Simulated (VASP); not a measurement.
B₆P (space group R-3m): computed properties

Method: r2SCAN meta-GGA, VASP's PBE PAW potentials (set 64) (plane waves; VASP).

```yaml
space_group: R-3m (166)
cell: a = b = 5.979 Å, c = 11.827 Å, α = β = 90.00°, γ = 120.00°
volume_per_atom: 8.72 Å³/atom
band gap (over mesh and band path): 2.69 eV
smallest direct gap (over mesh and band path): 2.75 eV
band_edge_character: indirect, T to L
density: 2.61 g/cm³
```

```
B6P
1.0
    2.98944     1.72595     3.94239
   -2.98944     1.72595     3.94239
    0.00000    -3.45190     3.94239
B P
12 2
Cartesian
 -1.59412   0.92036   4.27899
  1.59412  -0.92036   7.54818
  0.00000  -1.84073   4.27899
  0.00000   1.84073   7.54818
  1.59412   0.92036   4.27899
 -1.59412  -0.92036   7.54818
 -0.93784   0.54146   1.38845
  0.93784  -0.54147  10.43871
  0.00000  -1.08293   1.38845
  0.00000   1.08293  10.43871
  0.93784   0.54146   1.38845
 -0.93784  -0.54147  10.43871
  0.00000   0.00000   4.79354
  0.00000   0.00000   7.03363
```

The structure comes from a computed database's B6P entry (R-3m); how it stands against other phases isn't given here. It was relaxed first. Symmetry was kept, so distortions that lower it aren't found.
